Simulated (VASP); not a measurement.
All values below come from PBE GGA, VASP's PBE PAW potentials (set 64) (plane waves; VASP 6.6.1).

VASP ran on this input.

**INCAR**
```
SYSTEM = Cu3N
PREC = Accurate; ENCUT = 400; LREAL = F
LASPH = T
EDIFF = 1E-8; NELM = 100; ALGO = Normal
LMAXMIX = 4
ISMEAR = 0; SIGMA = 0.272
GGA = PE
IBRION = 8; NSW = 1; ISIF = 2
LWAVE = F; LCHARG = F
LEPSILON = T
```

**KPOINTS**
```
Automatic mesh
0
Gamma
7 7 7
0 0 0
```

### POSCAR
```
Cu3N
1
    3.8360720000     0.0000000000     0.0000000000
    0.0000000000     3.8360720000     0.0000000000
    0.0000000000     0.0000000000     3.8360720000
Cu N
3 1
Direct
  0.0000000000   0.0000000000   0.5000000000
  0.5000000000   0.0000000000   0.0000000000
  0.0000000000   0.5000000000   0.0000000000
  0.0000000000   0.0000000000   0.0000000000
```

POTCAR, in this order: Cu N (PBE.64 set). Program: vasp_std.

Output

**OUTCAR**
```


 HEAD OF MICROSCOPIC STATIC DIELECTRIC TENSOR (INDEPENDENT PARTICLE, excluding Hartree and local field effects)
 ------------------------------------------------------
          11.307563    -0.000000     0.000000
          -0.000000    11.307563    -0.000000
          -0.000000    -0.000000    11.307563
 ------------------------------------------------------

 MACROSCOPIC STATIC DIELECTRIC TENSOR (including local field effects in DFT)
 ------------------------------------------------------
          10.699046     0.000000     0.000000
           0.000000    10.699046     0.000000
          -0.000000    -0.000000    10.699046
 ------------------------------------------------------

 PIEZOELECTRIC TENSOR (including local field effects)  for field in x, y, z        (e  Angst)
          XX          YY          ZZ          XY          YZ          ZX
  --------------------------------------------------------------------------------
  x     0.00000     0.00000     0.00000     0.00000     0.00000     0.00000
  y     0.00000     0.00000     0.00000     0.00000     0.00000     0.00000
  z     0.00000     0.00000     0.00000     0.00000     0.00000     0.00000

 PIEZOELECTRIC TENSOR (including local field effects)  for field in x, y, z        (C/m^2)
          XX          YY          ZZ          XY          YZ          ZX
  --------------------------------------------------------------------------------
  x     0.00000     0.00000     0.00000     0.00000     0.00000     0.00000
  y     0.00000     0.00000     0.00000     0.00000     0.00000     0.00000
  z     0.00000     0.00000     0.00000     0.00000     0.00000     0.00000

 BORN EFFECTIVE CHARGES (including local field effects) (in |e|, cummulative output)
 ---------------------------------------------------------------------------------
 ion    1
    1    -0.04602    -0.00000    -0.00000
    2    -0.00000    -0.04602     0.00000
    3    -0.00000     0.00000     1.36316
 ion    2
    1     1.36316     0.00000     0.00000
    2     0.00000    -0.04602    -0.00000
    3    -0.00000    -0.00000    -0.04602
 ion    3
    1    -0.04602     0.00000     0.00000
    2     0.00000     1.36316     0.00000
    3    -0.00000     0.00000    -0.04602
 ion    4
    1    -1.27112    -0.00000     0.00000
    2     0.00000    -1.27112     0.00000
    3     0.00000     0.00000    -1.27112

   1 f  =   18.715654 THz   117.593922 2PiTHz  624.287016 cm-1    77.401690 meV

   2 f  =   18.715654 THz   117.593922 2PiTHz  624.287016 cm-1    77.401690 meV

   3 f  =   18.715654 THz   117.593922 2PiTHz  624.287016 cm-1    77.401690 meV

   4 f  =    4.277928 THz    26.879016 2PiTHz  142.696327 cm-1    17.692082 meV

   5 f  =    4.277928 THz    26.879016 2PiTHz  142.696327 cm-1    17.692082 meV

   6 f  =    4.277928 THz    26.879016 2PiTHz  142.696327 cm-1    17.692082 meV

   7 f  =    2.531805 THz    15.907801 2PiTHz   84.451928 cm-1    10.470700 meV

   8 f  =    2.531805 THz    15.907801 2PiTHz   84.451928 cm-1    10.470700 meV

   9 f  =    2.531805 THz    15.907801 2PiTHz   84.451928 cm-1    10.470700 meV

  10 f/i=    0.024635 THz     0.154784 2PiTHz    0.821723 cm-1     0.101881 meV

  11 f/i=    0.024635 THz     0.154784 2PiTHz    0.821723 cm-1     0.101881 meV

  12 f/i=    0.024635 THz     0.154784 2PiTHz    0.821723 cm-1     0.101881 meV

 MACROSCOPIC STATIC DIELECTRIC TENSOR IONIC CONTRIBUTION
 ------------------------------------------------------
           0.329684    -0.000000    -0.000000
          -0.000000     0.329684    -0.000000
           0.000000    -0.000000     0.329684
 ------------------------------------------------------

 ELASTIC MODULI CONTR FROM IONIC RELAXATION (kBar)
 Direction    XX          YY          ZZ          XY          YZ          ZX
 --------------------------------------------------------------------------------
 XX           0.0000      0.0000      0.0000      0.0000      0.0000      0.0000
 YY           0.0000      0.0000      0.0000      0.0000      0.0000      0.0000
 ZZ           0.0000      0.0000      0.0000      0.0000      0.0000      0.0000
 XY           0.0000      0.0000      0.0000      0.0000      0.0000      0.0000
 YZ           0.0000      0.0000      0.0000      0.0000      0.0000      0.0000
 ZX           0.0000      0.0000      0.0000      0.0000      0.0000      0.0000
 --------------------------------------------------------------------------------

 PIEZOELECTRIC TENSOR IONIC CONTR  for field in x, y, z        (C/m^2)
          XX          YY          ZZ          XY          YZ          ZX
  --------------------------------------------------------------------------------
  x     0.00000     0.00000     0.00000     0.00000     0.00000     0.00000
  y     0.00000     0.00000     0.00000     0.00000     0.00000     0.00000
  z     0.00000     0.00000     0.00000     0.00000     0.00000     0.00000
```
(Selected blocks of OUTCAR.)

### OUTCAR
```
 val. band max:        4.4962600888   @ k =   0.4286   0.4286   0.4286

 cond. band min:       5.5198399474   @ k =   0.4286   0.4286   0.0000


 Fermi energy:         5.0320128022

 k-point     1 :       0.0000    0.0000    0.0000
  band No.  band energies     occupation
      1     -11.9454      2.00000
      2      -0.3903      2.00000
      3       0.0650      2.00000
      4       0.0650      2.00000
      5       0.0650      2.00000
      6       0.9740      2.00000
      7       0.9740      2.00000
      8       0.9740      2.00000
      9       1.3694      2.00000
     10       1.3694      2.00000
     11       2.2547      2.00000
     12       2.2547      2.00000
     13       2.4390      2.00000
     14       2.4390      2.00000
     15       2.4390      2.00000
     16       2.9508      2.00000
     17       2.9508      2.00000
     18       2.9508      2.00000
     19       2.9882      2.00000
     20       5.6695      0.00092
     21       9.9464      0.00000
     22       9.9464      0.00000
     23      11.3177      0.00000

 k-point     2 :       0.1429    0.0000    0.0000
  band No.  band energies     occupation
      1     -11.8749      2.00000
      2      -0.7869      2.00000
      3      -0.1334      2.00000
      4      -0.1334      2.00000
      5      -0.0608      2.00000
      6       0.9941      2.00000
      7       1.1675      2.00000
      8       1.1675      2.00000
      9       1.3811      2.00000
     10       1.4518      2.00000
     11       2.2563      2.00000
     12       2.4182      2.00000
     13       2.4413      2.00000
     14       2.4413      2.00000
     15       2.4986      2.00000
     16       2.9398      2.00000
     17       2.9510      2.00000
     18       3.0085      2.00000
     19       3.0085      2.00000
     20       5.8952      0.00001
     21       9.1387      0.00000
     22      10.0699      0.00000
     23      11.4114      0.00000

 k-point     3 :       0.2857    0.0000    0.0000
...
```

At this cut-off the stress carries a Pulay error, which pulls relaxed volumes low. The dielectric response may not be converged in the k-mesh; for small gaps it tends to come out too large.

The structure comes from a computed database's Cu3N entry; how it stands against other phases isn't given here. The cell was not relaxed at this level. The run is one of a series of settings (EDIFF = 1E-8, IBRION = 8, LEPSILON = .TRUE., NSW = 1 against the base run), some of them coarse on purpose.
